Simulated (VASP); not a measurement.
Method: LDA (Ceperley-Alder, Perdew-Zunger), VASP's LDA PAW potentials (set 64) (plane waves; VASP).

Input for VASP

**INCAR**
```
ALGO  =  Normal
EDIFF  =  1E-7
ENCUT  =  400
ICHARG  =  11
ISMEAR  =  0
LASPH  =  .True.
LCHARG  =  .False.
LMAXMIX  =  4
LORBIT  =  11
LREAL  =  .False.
LWAVE  =  .False.
NELM  =  100
PREC  =  Accurate
SIGMA  =  0.05
SYSTEM  =  RuSi
```

POSCAR:
```
RuSi
1
    4.6644854221     0.0000000000     0.0000000000
    0.0000000000     4.6644854221     0.0000000000
    0.0000000000     0.0000000000     4.6644854221
Si Ru
4 4
Direct
  0.1618762864   0.3381237136   0.6618762864
  0.6618762864   0.1618762864   0.3381237136
  0.8381237136   0.8381237136   0.8381237136
  0.3381237136   0.6618762864   0.1618762864
  0.8688232976   0.6311767024   0.3688232976
  0.3688232976   0.8688232976   0.6311767024
  0.1311767024   0.1311767024   0.1311767024
  0.6311767024   0.3688232976   0.8688232976
```

File KPOINTS:
```
k-points along high-symmetry lines
12
Line-mode
Reciprocal
  0.000000   0.000000   0.000000 ! GAMMA
  0.000000   0.500000   0.000000 ! X

  0.000000   0.500000   0.000000 ! X
  0.500000   0.500000   0.000000 ! M

  0.500000   0.500000   0.000000 ! M
  0.000000   0.000000   0.000000 ! GAMMA

  0.000000   0.000000   0.000000 ! GAMMA
  0.500000   0.500000   0.500000 ! R

  0.500000   0.500000   0.500000 ! R
  0.000000   0.500000   0.000000 ! X

  0.500000   0.500000   0.500000 ! R
  0.500000   0.500000   0.000000 ! M

  0.500000   0.500000   0.000000 ! M
  0.500000   0.000000   0.000000 ! X_1
```

POTCAR, in this order: Si Ru_pv (LDA.64 set). Program: vasp_std. Read from the step before: CHGCAR.

Output

### OSZICAR
```
       N       E                     dE             d eps       ncg     rms          rms(c)
DAV:   1     0.632964398287E+03    0.63296E+03   -0.36191E+04  7832   0.141E+03
DAV:   2    -0.410717483192E+02   -0.67404E+03   -0.65829E+03  7711   0.444E+02
DAV:   3    -0.714161125379E+02   -0.30344E+02   -0.29681E+02  8595   0.868E+01
DAV:   4    -0.720398662365E+02   -0.62375E+00   -0.62212E+00  8440   0.116E+01
DAV:   5    -0.720566297173E+02   -0.16763E-01   -0.16761E-01  9987   0.180E+00
DAV:   6    -0.720568920538E+02   -0.26234E-03   -0.26233E-03  8765   0.211E-01
DAV:   7    -0.720568987776E+02   -0.67238E-05   -0.67227E-05 10063   0.291E-02
DAV:   8    -0.720568988354E+02   -0.57772E-07   -0.58949E-07  7138   0.319E-03
   1 F= -.72056899E+02 E0= -.72056895E+02  d E =-.762266E-05
```

File OUTCAR:
```
 val. band max:       12.6526446494   @ k =   0.0000   0.2273   0.0000

 cond. band min:      12.8689827797   @ k =   0.2727   0.2727   0.0000



 k-point     1 :       0.0000    0.0000    0.0000
  band No.  band energies     occupation
      1     -30.1502      2.00000
      2     -30.1502      2.00000
      3     -30.1502      2.00000
      4     -29.9617      2.00000
      5     -29.9617      2.00000
      6     -29.9617      2.00000
      7     -29.9482      2.00000
      8     -29.7846      2.00000
      9     -29.7846      2.00000
     10     -29.7134      2.00000
     11     -29.7134      2.00000
     12     -29.7134      2.00000
     13      -0.0414      2.00000
     14       4.1555      2.00000
     15       4.1555      2.00000
     16       4.1555      2.00000
     17       7.0794      2.00000
     18       7.0794      2.00000
     19       7.0794      2.00000
     20       7.9312      2.00000
     21       7.9762      2.00000
     22       7.9762      2.00000
     23       7.9762      2.00000
     24       8.8269      2.00000
     25       8.8269      2.00000
     26       8.8529      2.00000
     27       8.8529      2.00000
     28       8.8529      2.00000
     29      10.1587      2.00000
     30      10.1587      2.00000
     31      10.1587      2.00000
     32      12.1738      2.00000
     33      12.1738      2.00000
     34      12.1738      2.00000
     35      12.3535      2.00000
     36      12.3535      2.00000
     37      13.7376      0.00000
     38      13.7376      0.00000
     39      13.7376      0.00000
     40      15.9211      0.00000
     41      15.9211      0.00000
     42      15.9211      0.00000
     43      17.2594      0.00000

 k-point     2 :       0.0000    0.0455    0.0000
  band No.  band energies     occupation
      1     -30.1582      2.00000
      2     -30.1507      2.00000
      3     -30.1414      2.00000
      4     -29.9726      2.00000
      5     -29.9630      2.00000
      6     -29.9499      2.00000
...
```

The density is held fixed in this step, so its total energy and stress have no physical meaning.

The compound is RuSi in the B20 structure. It was relaxed first.
